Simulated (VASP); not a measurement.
These are PBEsol GGA, VASP's PBE PAW potentials (set 64) (plane waves; VASP 6.6.1) values and carry that method's errors.

The input files of a VASP run:

### INCAR
```
SYSTEM=ZrRu
PREC=Accurate; ENCUT=400; LREAL=.FALSE.
LASPH=.TRUE.
EDIFF=1E-6; NELM=100; ALGO=Normal
LMAXMIX=4
ISMEAR=1; SIGMA=0.1
GGA=PS
IBRION=2; NSW=60; ISIF=3
EDIFFG=-0.01
LWAVE=.FALSE.; LCHARG=.FALSE.
```

File KPOINTS:
```
Automatic mesh
0
Gamma
10 10 10
0 0 0
```

### POSCAR
```
ZrRu
1.0
  3.2314037010   0.0000000000   0.0000000000
  0.0000000000   3.2314037010   0.0000000000
  0.0000000000   0.0000000000   3.2314037010
Zr Ru
1 1
Cartesian
  1.6157018505   1.6157018505   1.6157018505
  0.0000000000   0.0000000000   0.0000000000
```

POTCAR, in this order: Zr_sv Ru_pv (PBE.64 set). Program: vasp_std.

What VASP printed:

**OUTCAR**
```
 ion  position               nearest neighbor table
   1  0.500  0.500  0.500-   2 2.80   2 2.80   2 2.80   2 2.80   2 2.80   2 2.80   2 2.80   2 2.80
  LATTYP: Found a simple cubic cell.
 ALAT       =     3.2314037010
 Subroutine PRICEL returns:
 Original cell was already a primitive cell.
 Subroutine GETGRP returns: Found 48 space group operations
The static configuration has the point symmetry O_h .
The dynamic configuration has the point symmetry O_h .
 Subroutine INISYM returns: Found 48 space group operations
 Subroutine IBZKPT returns following result:
 Found     56 irreducible k-points:

 Following reciprocal coordinates:
            Coordinates               Weight
  0.000000  0.000000  0.000000      1.000000
  0.100000  0.000000  0.000000      6.000000
  0.200000  0.000000  0.000000      6.000000
  0.300000  0.000000  0.000000      6.000000
  0.400000  0.000000  0.000000      6.000000
  0.500000  0.000000  0.000000      3.000000
  0.100000  0.100000  0.000000     12.000000
  0.200000  0.100000  0.000000     24.000000
  0.300000  0.100000  0.000000     24.000000
  0.400000  0.100000  0.000000     24.000000
  0.500000  0.100000  0.000000     12.000000
  0.200000  0.200000  0.000000     12.000000
  0.300000  0.200000  0.000000     24.000000
  0.400000  0.200000  0.000000     24.000000
  0.500000  0.200000  0.000000     12.000000
  0.300000  0.300000  0.000000     12.000000
  0.400000  0.300000  0.000000     24.000000
  0.500000  0.300000  0.000000     12.000000
  0.400000  0.400000  0.000000     12.000000
  0.500000  0.400000  0.000000     12.000000
  0.500000  0.500000  0.000000      3.000000
  0.100000  0.100000  0.100000      8.000000
  0.200000  0.100000  0.100000     24.000000
  0.300000  0.100000  0.100000     24.000000
  0.400000  0.100000  0.100000     24.000000
...
```

OSZICAR:
```
       N       E                     dE             d eps       ncg     rms          rms(c)
DAV:   1     0.211385274584E+03    0.21139E+03   -0.13383E+04  1920   0.130E+03
DAV:   2    -0.112785214048E+02   -0.22266E+03   -0.22006E+03  2221   0.409E+02
DAV:   3    -0.213528099142E+02   -0.10074E+02   -0.10013E+02  3215   0.726E+01
DAV:   4    -0.215530677859E+02   -0.20026E+00   -0.20012E+00  2249   0.843E+00
DAV:   5    -0.215582858946E+02   -0.52181E-02   -0.52169E-02  2705   0.976E-01    0.189E+01
DAV:   6    -0.207222850297E+02    0.83600E+00   -0.22343E+00  2015   0.133E+01    0.710E+00
DAV:   7    -0.206681179391E+02    0.54167E-01   -0.25170E+00  2329   0.785E+00    0.399E+00
DAV:   8    -0.205220381632E+02    0.14608E+00   -0.98270E-01  2186   0.574E+00    0.106E+00
DAV:   9    -0.205237706664E+02   -0.17325E-02   -0.30768E-02  2091   0.152E+00    0.217E-01
DAV:  10    -0.205233307183E+02    0.43995E-03   -0.21171E-03  2181   0.361E-01    0.332E-02
DAV:  11    -0.205233420286E+02   -0.11310E-04   -0.61168E-05  2591   0.581E-02    0.189E-02
DAV:  12    -0.205233405325E+02    0.14961E-05   -0.63348E-06  2321   0.218E-02    0.492E-03
DAV:  13    -0.205233404942E+02    0.38327E-07   -0.19615E-07  1010   0.523E-03
   1 F= -.20523340E+02 E0= -.20523375E+02  d E =-.205233E+02
       N       E                     dE             d eps       ncg     rms          rms(c)
DAV:   1    -0.205246429844E+02   -0.13025E-02   -0.27285E-02  1912   0.180E+00    0.364E-01
DAV:   2    -0.205249370479E+02   -0.29406E-03   -0.29826E-02  2197   0.100E+00    0.323E-01
DAV:   3    -0.205233358787E+02    0.16012E-02   -0.11258E-02  2253   0.559E-01    0.524E-02
DAV:   4    -0.205232991285E+02    0.36750E-04   -0.43359E-04  2481   0.167E-01    0.427E-02
DAV:   5    -0.205233096124E+02   -0.10484E-04   -0.22780E-05  2343   0.305E-02    0.179E-02
DAV:   6    -0.205233177965E+02   -0.81841E-05   -0.14075E-05  2798   0.190E-02    0.545E-03
DAV:   7    -0.205233184297E+02   -0.63321E-06   -0.36428E-07  1045   0.527E-03
   2 F= -.20523318E+02 E0= -.20523344E+02  d E =0.220645E-04
       N       E                     dE             d eps       ncg     rms          rms(c)
DAV:   1    -0.205239555795E+02   -0.63778E-03   -0.12400E-02  1908   0.121E+00    0.246E-01
DAV:   2    -0.205241465870E+02   -0.19101E-03   -0.14367E-02  2188   0.689E-01    0.224E-01
DAV:   3    -0.205233583347E+02    0.78825E-03   -0.53735E-03  2250   0.385E-01    0.336E-02
DAV:   4    -0.205233433022E+02    0.15032E-04   -0.18770E-04  2522   0.108E-01    0.285E-02
DAV:   5    -0.205233458511E+02   -0.25489E-05   -0.10332E-05  2201   0.205E-02    0.123E-02
DAV:   6    -0.205233468890E+02   -0.10379E-05   -0.67682E-06  2476   0.123E-02    0.388E-03
DAV:   7    -0.205233466834E+02    0.20555E-06   -0.24064E-07   979   0.406E-03
   3 F= -.20523347E+02 E0= -.20523378E+02  d E =-.618925E-05
```

File OUTCAR:
```
------------------------ aborting loop because EDIFF is reached ----------------------------------------
  FORCE on cell =-STRESS in cart. coord.  units (eV):
  Direction    XX          YY          ZZ          XY          YZ          ZX
  --------------------------------------------------------------------------------------
  Total        0.0025532      0.0025532      0.0025532      0.0000000      0.0000000     -0.0000000
  in kB        0.1212984      0.1212984      0.1212984      0.0000000      0.0000000     -0.0000000
  external PRESSURE =       0.1212984 kB  Pullay stress =       0.0000000 kB
  volume of cell :       33.72
      direct lattice vectors                 reciprocal lattice vectors
     3.230814810  0.000000000 -0.000000000     0.309519443 -0.000000000  0.000000000
     0.000000000  3.230814810  0.000000000    -0.000000000  0.309519443 -0.000000000
    -0.000000000  0.000000000  3.230814810     0.000000000 -0.000000000  0.309519443
  FREE ENERGIE OF THE ION-ELECTRON SYSTEM (eV)
  ---------------------------------------------------
  free  energy   TOTEN  =       -20.5233466834 eV

  energy  without entropy=      -20.5234410660  energy(sigma->0) =      -20.52337814

 reached required accuracy - stopping structural energy minimisation
```
(Selected blocks of OUTCAR.)

File CONTCAR:
```
ZrRu
   1.00000000000000
     3.2308148097736953    0.0000000000000000   -0.0000000000000000
     0.0000000000000000    3.2308148097736953    0.0000000000000000
    -0.0000000000000000    0.0000000000000000    3.2308148097736953
  Zr              Ru
     1     1
Direct
     0.5000000000000000    0.5000000000000000    0.5000000000000000
     0.0000000000000000    0.0000000000000000    0.0000000000000000
```

File OUTCAR:
```
 val. band max:       11.3392395802   @ k =   0.5000   0.3000   0.0000

 cond. band min:      11.4693599197   @ k =   0.5000   0.5000   0.0000


 Fermi energy:        11.4407223358

 k-point     1 :       0.0000    0.0000    0.0000
  band No.  band energies     occupation
      1     -37.2519      2.00000
      2     -31.1055      2.00000
      3     -31.1055      2.00000
      4     -31.1055      2.00000
      5     -15.1033      2.00000
      6     -15.1033      2.00000
      7     -15.1033      2.00000
      8       4.6145      2.00000
      9       6.4793      2.00000
     10       6.4793      2.00000
     11       9.7870      2.00000
     12       9.7870      2.00000
     13       9.7870      2.00000
     14      13.2711     -0.00000
     15      13.2711     -0.00000
     16      16.4534      0.00000
     17      16.4534      0.00000

 k-point     2 :       0.1000    0.0000    0.0000
  band No.  band energies     occupation
      1     -37.2488      2.00000
      2     -31.1113      2.00000
      3     -31.1045      2.00000
      4     -31.1045      2.00000
      5     -15.1588      2.00000
      6     -15.1017      2.00000
      7     -15.1017      2.00000
      8       4.8296      2.00000
      9       6.5794      2.00000
     10       6.6505      2.00000
     11       9.7669      2.00000
     12       9.7669      2.00000
     13       9.8448      2.00000
     14      13.0299     -0.00000
     15      13.3582     -0.00000
     16      15.7658      0.00000
     17      15.7658      0.00000

 k-point     3 :       0.2000    0.0000    0.0000
  band No.  band energies     occupation
      1     -37.2408      2.00000
      2     -31.1271      2.00000
      3     -31.1018      2.00000
      4     -31.1018      2.00000
      5     -15.3020      2.00000
      6     -15.0976      2.00000
      7     -15.0976      2.00000
      8       5.4368      2.00000
      9       6.8723      2.00000
     10       7.1093      2.00000
     11       9.7264      2.00000
...
```

The structure comes from a computed database's ZrRu entry (Pm-3m); how it stands against other phases isn't given here. This run relaxes it. Symmetry was kept, so distortions that lower it aren't found. The start is the result of an earlier pass.
